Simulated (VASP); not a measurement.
Write the native input for VASP 6.6.1 that does the following.

```
Task                    : density of states
Functional              : PBE
Dispersion              : D3(BJ)
Potentials or basis     : VASP PAW PBE potentials, release 64 (Y_sv, N, F)
Cutoff                  : 520 eV
k mesh                  : 12 × 12 × 1
Occupations             : gaussian, width 0.1 eV
Spin                    : no spin polarisation
Dipole correction       : yes
k mesh for the DOS      : 18 × 18 × 1
Occupations for the DOS : tetrahedron
Further INCAR settings  : ALGO = Fast; EDIFF = 1e-06; NBANDS = 28
```

The system is Y2NF2, a slab with vacuum.

```xyz
5
Lattice="3.3843 0.0000 0.0000 -1.6922 2.9309 0.0000 0.0000 0.0000 34.0000" Properties=species:S:1:pos:R:3 pbc="T T T"
Y     0.0000    1.9540   18.3780
Y     1.6922    0.9770   15.6220
N     0.0000    0.0000   17.0000
F     0.0000    0.0000   19.7174
F     0.0000    0.0000   14.2826
```

The cell was built by a generator and needn't be a form met in nature.

One way to write it, as run:

POSCAR

```
Y2NF2
1.0
    3.3843414132      0.0000000000      0.0000000000
   -1.6921707066      2.9309256389      0.0000000000
    0.0000000000      0.0000000000     34.0000000000
Y N F
2 1 2
Direct
    0.3333333333      0.6666666667      0.5405304876
    0.6666666667      0.3333333333      0.4594695124
    0.0000000000      0.0000000000      0.5000000000
    0.0000000000      0.0000000000      0.5799225122
    0.0000000000      0.0000000000      0.4200774878
```

INCAR.step1

```
  PREC = Accurate
  ENCUT = 520
  EDIFF = 1E-6
  ISMEAR = 0
  SIGMA = 0.1
  LREAL = False
  LASPH = True
  NELM = 100
  ALGO = Fast
  ISIF = 2
  LWAVE = False
  LCHARG = True
  LMAXMIX = 4
  LDIPOL = True
  IDIPOL = 3
  DIPOL = 0.5 0.5 0.500
  GGA = PE
  IVDW = 12
  NBANDS = 28
```

KPOINTS.step1

```
Automatic mesh
0
Gamma
  12 12 1
```

INCAR.step2

```
  PREC = Accurate
  ENCUT = 520
  EDIFF = 1E-6
  ISMEAR = -5
  SIGMA = 0.1
  LREAL = False
  LASPH = True
  NELM = 100
  ALGO = Fast
  ISIF = 2
  LWAVE = False
  LCHARG = False
  LMAXMIX = 4
  LDIPOL = True
  IDIPOL = 3
  DIPOL = 0.5 0.5 0.500
  GGA = PE
  IVDW = 12
  LORBIT = 11
  NBANDS = 28
  NEDOS = 1001
  ICHARG = 11
```

KPOINTS.step2

```
Automatic mesh
0
Gamma
  18 18 1
```

Potentials or basis: VASP PAW PBE potentials, release 64 (Y_sv, N, F).

Launch:

```sh
$ cat potpaw_PBE.64/Y_sv/POTCAR potpaw_PBE.64/N/POTCAR potpaw_PBE.64/F/POTCAR > POTCAR
$ cp INCAR.step1 INCAR
$ cp KPOINTS.step1 KPOINTS
$ mpirun -np 1 vasp_std > vasp.out
$ cp INCAR.step2 INCAR
$ cp KPOINTS.step2 KPOINTS
$ mpirun -np 1 vasp_std > vasp.out
```

It gave:

```
Valence electrons inside the program's atomic spheres : Y 9.82; N 3.67; F 6.09
Dispersion energy per atom                            : -0.166 eV
```

Caveat: an odd number of electrons without spin polarisation forces a metal; a magnetic or distorted state may lie lower.

Wall time 12 min on 1 thread of Intel(R) Xeon(R) Platinum 8488C (Sapphire Rapids), on a shared host, peak memory 0.67 GiB.
